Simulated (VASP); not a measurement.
Method: LDA (Ceperley-Alder, Perdew-Zunger), VASP's LDA PAW potentials (set 64) (plane waves; VASP).

A VASP calculation is set up with these files.

**INCAR**
```
ALGO=Normal   ! blocked Davidson
PREC=Accurate
LCHARG=.FALSE.
ISIF=3   ! ions, shape and volume
LREAL=.FALSE.
ISMEAR=0
EDIFF=1E-6
LMAXMIX=4   ! l cut-off of mixed one-centre charges
ENCUT=520   ! plane-wave cut-off (eV)
IBRION=2   ! conjugate gradients
NELM=100   ! most electronic steps
SYSTEM=SrSe
LWAVE=.FALSE.
NSW=60   ! most ionic steps
SIGMA=0.05   ! width (eV)
EDIFFG=-0.01   ! ionic stop
LASPH=.TRUE.   ! aspherical one-centre terms
```

KPOINTS:
```
Automatic mesh
0
G
7 7 7
```

### POSCAR
```
SrSe
1
    0.0000000000     3.0664852758     3.0664852758
    3.0664852758     0.0000000000     3.0664852758
    3.0664852758     3.0664852758     0.0000000000
Sr Se
1 1
Direct
  0.0000000000   0.0000000000   0.0000000000
  0.5000000000   0.5000000000   0.5000000000
```

POTCAR, in this order: Sr_sv Se (LDA.64 set). Program: vasp_std.

Q: Estimate the energy per atom (σ→0).

A: 
```
Quantity                       Result
---------------------  --------------
energy per atom (σ→0)  -5.151 eV/atom
```

### OSZICAR
```
...
DAV:   6    -0.103316398932E+02    0.25583E+00   -0.47500E-01   576   0.373E+00    0.116E+01
DAV:   7    -0.103091746881E+02    0.22465E-01   -0.29460E-01   712   0.350E+00    0.170E+00
DAV:   8    -0.103009144851E+02    0.82602E-02   -0.47901E-02   576   0.112E+00    0.349E-01
DAV:   9    -0.103010177176E+02   -0.10323E-03   -0.13754E-03   580   0.279E-01    0.128E-01
DAV:  10    -0.103010504867E+02   -0.32769E-04   -0.41148E-05   644   0.538E-02    0.168E-02
DAV:  11    -0.103010528446E+02   -0.23579E-05   -0.66030E-06   668   0.177E-02    0.854E-03
DAV:  12    -0.103010532174E+02   -0.37272E-06   -0.85351E-07   388   0.773E-03
   1 F= -.10301053E+02 E0= -.10301053E+02  d E =-.103011E+02
```

The compound is SrSe in the rock salt structure. It was relaxed first, which changed the volume by -5 %. The start is the result of an earlier pass.
